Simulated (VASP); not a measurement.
OSZICAR of a VASP finite-difference run for elastic constants (IBRION = 6) on SnSe (space group Cmcm). The numbered steps after the first are displaced or strained cells, not steps of a relaxation:

File OSZICAR:
```
...
DAV:   9    -0.179379547972E+02    0.98994E-07   -0.74541E-09  1376   0.154E-03
  14 F= -.17937955E+02 E0= -.17937955E+02  d E =-.754807E-10
       N       E                     dE             d eps       ncg     rms          rms(c)
DAV:   1    -0.179277799640E+02    0.10175E-01   -0.37091E+00  2168   0.106E+01    0.342E-01
DAV:   2    -0.179378516400E+02   -0.10072E-01   -0.10294E-01  2864   0.257E+00    0.107E-01
DAV:   3    -0.179379425062E+02   -0.90866E-04   -0.16254E-03  2368   0.606E-01    0.847E-02
DAV:   4    -0.179379522299E+02   -0.97237E-05   -0.16859E-04  2856   0.118E-01    0.538E-02
DAV:   5    -0.179379542434E+02   -0.20135E-05   -0.98296E-06  2472   0.665E-02    0.822E-03
DAV:   6    -0.179379547441E+02   -0.50072E-06   -0.45465E-06  3432   0.388E-02    0.222E-03
DAV:   7    -0.179379547707E+02   -0.26573E-07   -0.13755E-06  2656   0.146E-02    0.124E-03
DAV:   8    -0.179379547437E+02    0.26972E-07   -0.25652E-07  1936   0.595E-03
  15 F= -.17937955E+02 E0= -.17937955E+02  d E =-.754959E-10
       N       E                     dE             d eps       ncg     rms          rms(c)
DAV:   1    -0.179319884770E+02    0.59663E-02   -0.22116E+00  1504   0.830E+00    0.191E-01
DAV:   2    -0.179375231807E+02   -0.55347E-02   -0.56144E-02  2048   0.191E+00    0.645E-02
DAV:   3    -0.179376592207E+02   -0.13604E-03   -0.12210E-03  1544   0.396E-01    0.483E-02
DAV:   4    -0.179377025652E+02   -0.43345E-04   -0.67548E-05  2208   0.109E-01    0.305E-02
DAV:   5    -0.179377481224E+02   -0.45557E-04   -0.10911E-05  1624   0.305E-02    0.357E-03
DAV:   6    -0.179377543546E+02   -0.62323E-05   -0.21372E-06  1584   0.367E-02    0.154E-03
DAV:   7    -0.179377574487E+02   -0.30940E-05   -0.16367E-07   928   0.114E-02    0.592E-04
DAV:   8    -0.179377575942E+02   -0.14547E-06   -0.12643E-07   880   0.699E-03    0.196E-04
DAV:   9    -0.179377576599E+02   -0.65779E-07   -0.51931E-08   736   0.271E-03
  16 F= -.17937758E+02 E0= -.17937758E+02  d E =-.174768E-09
       N       E                     dE             d eps       ncg     rms          rms(c)
DAV:   1    -0.179246215253E+02    0.13136E-01   -0.44306E+00  1528   0.116E+01    0.422E-01
DAV:   2    -0.179371865002E+02   -0.12565E-01   -0.12823E-01  1944   0.256E+00    0.129E-01
DAV:   3    -0.179371699880E+02    0.16512E-04   -0.13495E-03  2224   0.713E-01    0.104E-01
DAV:   4    -0.179371680004E+02    0.19876E-05   -0.20146E-04  2168   0.274E-01    0.595E-02
DAV:   5    -0.179371713261E+02   -0.33257E-05   -0.63293E-05  2360   0.172E-01    0.581E-03
DAV:   6    -0.179371741258E+02   -0.27996E-05   -0.29180E-05  1416   0.455E-02    0.349E-03
DAV:   7    -0.179371740818E+02    0.43962E-07   -0.90152E-07  1744   0.975E-03
  17 F= -.17937174E+02 E0= -.17937174E+02  d E =-.305568E-10
       N       E                     dE             d eps       ncg     rms          rms(c)
DAV:   1    -0.179323809961E+02    0.47931E-02   -0.22107E+00  2184   0.810E+00    0.234E-01
DAV:   2    -0.179378517016E+02   -0.54707E-02   -0.55988E-02  2904   0.182E+00    0.694E-02
DAV:   3    -0.179379295503E+02   -0.77849E-04   -0.90234E-04  2296   0.274E-01    0.572E-02
DAV:   4    -0.179379328101E+02   -0.32598E-05   -0.50665E-05  3448   0.105E-01    0.292E-02
DAV:   5    -0.179379337005E+02   -0.89045E-06   -0.82929E-06  2704   0.301E-02    0.301E-03
DAV:   6    -0.179379337840E+02   -0.83459E-07   -0.15895E-06  2216   0.297E-02    0.142E-03
DAV:   7    -0.179379337790E+02    0.49658E-08   -0.98582E-08  1272   0.537E-03
  18 F= -.17937934E+02 E0= -.17937934E+02  d E =-.750616E-10
       N       E                     dE             d eps       ncg     rms          rms(c)
DAV:   1    -0.179278513472E+02    0.10082E-01   -0.37101E+00  2160   0.106E+01    0.339E-01
DAV:   2    -0.179378350540E+02   -0.99837E-02   -0.10215E-01  2744   0.257E+00    0.106E-01
DAV:   3    -0.179379217043E+02   -0.86650E-04   -0.15829E-03  2520   0.602E-01    0.836E-02
DAV:   4    -0.179379314180E+02   -0.97137E-05   -0.16748E-04  2728   0.116E-01    0.525E-02
DAV:   5    -0.179379332358E+02   -0.18177E-05   -0.93816E-06  2560   0.720E-02    0.808E-03
DAV:   6    -0.179379338121E+02   -0.57638E-06   -0.50133E-06  3152   0.369E-02    0.208E-03
DAV:   7    -0.179379338283E+02   -0.16130E-07   -0.13013E-06  2600   0.127E-02    0.114E-03
DAV:   8    -0.179379337970E+02    0.31278E-07   -0.18438E-07  1480   0.477E-03
  19 F= -.17937934E+02 E0= -.17937934E+02  d E =-.750158E-10
       N       E                     dE             d eps       ncg     rms          rms(c)
DAV:   1    -0.179339649004E+02    0.39689E-02   -0.13041E+00  1888   0.673E+00    0.140E-01
DAV:   2    -0.179377820136E+02   -0.38171E-02   -0.39201E-02  2904   0.156E+00    0.436E-02
DAV:   3    -0.179377926945E+02   -0.10681E-04   -0.49007E-04  2592   0.227E-01    0.317E-02
DAV:   4    -0.179377850470E+02    0.76474E-05   -0.75732E-05  2384   0.808E-02    0.112E-02
DAV:   5    -0.179377875022E+02   -0.24552E-05   -0.12519E-05  2400   0.551E-02    0.401E-03
DAV:   6    -0.179377884474E+02   -0.94520E-06   -0.12003E-06  2992   0.114E-02    0.277E-03
DAV:   7    -0.179377885996E+02   -0.15212E-06   -0.40102E-07  1768   0.842E-03    0.600E-04
DAV:   8    -0.179377886798E+02   -0.80180E-07   -0.81970E-08  1424   0.301E-03
  20 F= -.17937789E+02 E0= -.17937789E+02  d E =-.751107E-10
       N       E                     dE             d eps       ncg     rms          rms(c)
DAV:   1    -0.179354826525E+02    0.23059E-02   -0.69114E-01  1888   0.288E+00    0.220E-01
DAV:   2    -0.179378571624E+02   -0.23745E-02   -0.25624E-02  2264   0.714E-01    0.535E-02
DAV:   3    -0.179378152438E+02    0.41919E-04   -0.37207E-04  2472   0.113E-01    0.401E-02
DAV:   4    -0.179377870083E+02    0.28235E-04   -0.12980E-04  2560   0.567E-02    0.119E-02
DAV:   5    -0.179377887875E+02   -0.17792E-05   -0.20734E-05  2120   0.262E-02    0.607E-03
DAV:   6    -0.179377888261E+02   -0.38611E-07   -0.72046E-07  2096   0.555E-03
  21 F= -.17937789E+02 E0= -.17937789E+02  d E =-.751115E-10
       N       E                     dE             d eps       ncg     rms          rms(c)
DAV:   1    -0.179359093056E+02    0.18795E-02   -0.40860E-01  1320   0.230E+00    0.136E-01
DAV:   2    -0.179373429062E+02   -0.14336E-02   -0.13658E-02  1848   0.771E-01    0.431E-02
DAV:   3    -0.179374227059E+02   -0.79800E-04   -0.20549E-04  1736   0.170E-01    0.307E-02
DAV:   4    -0.179375564554E+02   -0.13375E-03   -0.58449E-05  1952   0.671E-02    0.785E-03
DAV:   5    -0.179376205565E+02   -0.64101E-04   -0.12092E-05  1456   0.358E-02    0.408E-03
DAV:   6    -0.179376379619E+02   -0.17405E-04   -0.77213E-07  1432   0.673E-03    0.262E-03
DAV:   7    -0.179376489455E+02   -0.10984E-04   -0.21285E-07   936   0.424E-03    0.475E-04
DAV:   8    -0.179376528996E+02   -0.39542E-05   -0.57028E-08   896   0.513E-03    0.217E-04
DAV:   9    -0.179376545683E+02   -0.16687E-05   -0.24172E-08   728   0.157E-03    0.156E-04
DAV:  10    -0.179376554451E+02   -0.87682E-06   -0.87936E-09   728   0.171E-03    0.770E-05
DAV:  11    -0.179376558836E+02   -0.43848E-06   -0.30707E-09   712   0.817E-04    0.330E-05
DAV:  12    -0.179376560779E+02   -0.19431E-06   -0.16036E-09   704   0.529E-04    0.213E-05
DAV:  13    -0.179376561229E+02   -0.45015E-07   -0.73988E-10   704   0.495E-04
  22 F= -.17937656E+02 E0= -.17937656E+02  d E =-.348556E-11
       N       E                     dE             d eps       ncg     rms          rms(c)
DAV:   1    -0.179347399201E+02    0.29162E-02   -0.82568E-01  1296   0.327E+00    0.229E-01
DAV:   2    -0.179374045395E+02   -0.26646E-02   -0.29524E-02  1784   0.112E+00    0.656E-02
DAV:   3    -0.179373283241E+02    0.76215E-04   -0.49777E-04  1904   0.336E-01    0.479E-02
DAV:   4    -0.179372942589E+02    0.34065E-04   -0.15935E-04  1872   0.116E-01    0.164E-02
DAV:   5    -0.179372958668E+02   -0.16079E-05   -0.32610E-05  1424   0.478E-02    0.650E-03
DAV:   6    -0.179372957757E+02    0.91032E-07   -0.11082E-06  1680   0.914E-03    0.440E-03
DAV:   7    -0.179372956541E+02    0.12161E-06   -0.34965E-07  1168   0.556E-03    0.117E-03
DAV:   8    -0.179372956497E+02    0.44784E-08   -0.96657E-08   904   0.332E-03
  23 F= -.17937296E+02 E0= -.17937296E+02  d E =-.137130E-08
       N       E                     dE             d eps       ncg     rms          rms(c)
DAV:   1    -0.179363145692E+02    0.98108E-03   -0.40809E-01  2000   0.245E+00    0.167E-01
DAV:   2    -0.179378416706E+02   -0.15271E-02   -0.16532E-02  2672   0.770E-01    0.438E-02
DAV:   3    -0.179378181908E+02    0.23480E-04   -0.24421E-04  2520   0.159E-01    0.335E-02
DAV:   4    -0.179378039231E+02    0.14268E-04   -0.72955E-05  2800   0.646E-02    0.102E-02
DAV:   5    -0.179378053316E+02   -0.14085E-05   -0.13046E-05  2032   0.280E-02    0.424E-03
DAV:   6    -0.179378053716E+02   -0.40056E-07   -0.30996E-07  2040   0.502E-03
  24 F= -.17937805E+02 E0= -.17937805E+02  d E =-.769827E-10
       N       E                     dE             d eps       ncg     rms          rms(c)
DAV:   1    -0.179354867515E+02    0.23186E-02   -0.69238E-01  1880   0.288E+00    0.222E-01
DAV:   2    -0.179378738735E+02   -0.23871E-02   -0.25814E-02  2256   0.708E-01    0.543E-02
DAV:   3    -0.179378327627E+02    0.41111E-04   -0.40642E-04  2464   0.116E-01    0.413E-02
DAV:   4    -0.179378033900E+02    0.29373E-04   -0.13356E-04  2552   0.580E-02    0.121E-02
DAV:   5    -0.179378054201E+02   -0.20301E-05   -0.21074E-05  2128   0.272E-02    0.625E-03
DAV:   6    -0.179378054471E+02   -0.27034E-07   -0.62033E-07  2104   0.521E-03
  25 F= -.17937805E+02 E0= -.17937805E+02  d E =-.768370E-10
```

Q: Which electronic solver shows in the log?

A: It is blocked Davidson (ALGO = Normal, or the opening steps of other solvers). The INCAR had ALGO = Normal.

Q: Can the final energy be trusted as converged?

A: As an SCF energy, yes: the last step's electronic loop converged. But it is the energy of a distorted cell, not of the relaxed crystal, which is the first step's. The run used EDIFF = 1E-7, NELM = 100 (PBEsol GGA, plane waves, VASP's PBE PAW potentials (set 64)).

The structure comes from a computed database's SnSe entry (Cmcm); how it stands against other phases isn't given here. It was relaxed first, which changed the volume by -7 %. The run finds an imaginary mode at Γ (47i cm⁻¹), so at this level the structure is held by its symmetry and isn't a minimum.
